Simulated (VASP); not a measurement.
# MgSe (space group P6_3mc): computed properties

Level of theory: r2SCAN meta-GGA, VASP's PBE PAW potentials (set 64) (plane waves; VASP).

```
Property                                                                                          Result
---------------------------------------------  ---------------------------------------------------------
space group                                                                                 P6_3mc (186)
cell                                           a = b = 4.216 Å, c = 6.803 Å, α = β = 90.00°, γ = 120.00°
volume per atom                                                                            26.18 Å³/atom
band gap (over mesh and band path)                                                               3.36 eV
smallest direct gap (over mesh and band path)                                                    3.36 eV
band-edge character                                                                       direct, Γ to Γ
density                                                                                       3.28 g/cm³
mean ε∞ (independent particles)                                                                     4.43
```

```
MgSe
1.0
    4.21602     0.00000     0.00000
   -2.10801     3.65118     0.00000
    0.00000     0.00000     6.80322
Mg Se
2 2
Direct
  0.66667   0.33333   0.49810
  0.33333   0.66667   0.99810
  0.66667   0.33333   0.87690
  0.33333   0.66667   0.37690
```

The structure comes from a computed database's MgSe entry (P6_3mc); how it stands against other phases isn't given here. It was relaxed first. Symmetry was kept, so distortions that lower it aren't found.
